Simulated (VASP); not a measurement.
Runs of VASP 6.6.1 on FeCu. It takes space group Fm-3m (No. 225, cubic). The conventional cell has a = 4.339 Å, b = 4.339 Å, c = 4.339 Å, α = 90.00°, β = 90.00°, γ = 90.00°. Fe (site symmetry m-3m) is surrounded by 6 Cu at 2.17 Å. Cu (site symmetry m-3m) is surrounded by 6 Fe at 2.17 Å. The cell was built by a generator and needn't be a form met in nature.

```csv
task,level,potentials or basis,spin,U,fixed moment (μB),cell,k mesh,cutoff (eV),smearing,LDAUTYPE,hund's J,other keys,gap on the mesh (eV),pressure (GPa),moment (μB),relaxed volume (Å³/atom)
single point,PBE,"VASP PAW PBE potentials, release 64 (Fe, Cu)","collinear, ferromagnetic start",-,-,as given,11 × 11 × 11,520,fermi-dirac 0.05 eV,-,-,-,none,76.3,2.68,-
relaxation of cell and atoms,RPBE,"VASP PAW PBE potentials, release 64 (Fe, Cu)","collinear, ferromagnetic start",-,-,relaxed,11 × 11 × 11,600,methfessel-paxton 0.2 eV,-,-,-,none,0.1,3.03,(a)
density of states,LDA+U,"VASP PAW LDA potentials, release 64 (Fe, Cu)","collinear, antiferromagnetic start","Cu d U = 3.5 eV, J = 1.0 eV, Fe d U = 3.5 eV, J = 1.0 eV",-,as given,11 × 11 × 11,600,gaussian 0.05 eV,2,1,ENCUT = 600,none,56.2,2.91,-
relaxation of cell and atoms,PBE,"VASP PAW PBE potentials, release 64 (Fe, Cu)","collinear, ferromagnetic start",-,-,relaxed,11 × 11 × 11,600,methfessel-paxton 0.2 eV,-,-,-,none,-0.1,2.98,14.14
phonons,AM05,"VASP PAW PBE potentials, release 64 (Fe, Cu)","collinear, zero start",-,0,relaxed,8 × 8 × 8,600,methfessel-paxton 0.2 eV,-,-,-,-,-,0.00,-
```

Question: Estimate the missing entries.

Answer: (a) 14.67.

Caveats: the volume moved by over 15 % at a fixed basis, so the end points are rough (some runs); the pressure on the cell as given is tens of GPa (some runs); the PAW data sets were made with another functional, which shifts forces and pressure a little (some runs); the U is typed as a test and isn't derived for this compound (some runs); the total moment is fixed, so each spin has its own Fermi level (some runs).

A gap of «none» marks a metal or a gap under the smearing width.

Timing: 5 timed runs behind this took 30 s to 6.9 min of wall time each (median 3.4 min), on one MPI rank of Intel Xeon Platinum 8488C (Sapphire Rapids). For example: PBE single point (2 atoms), 30 s; PBE cell relaxation (2 atoms), 3.4 min; RPBE cell relaxation (2 atoms), 4.6 min; AM05 phonon run, 6.9 min. Launch command of the longest: `mpirun -np 1 vasp_std > vasp.out`. Each time covers all that its run computed. The hosts were shared with other jobs.
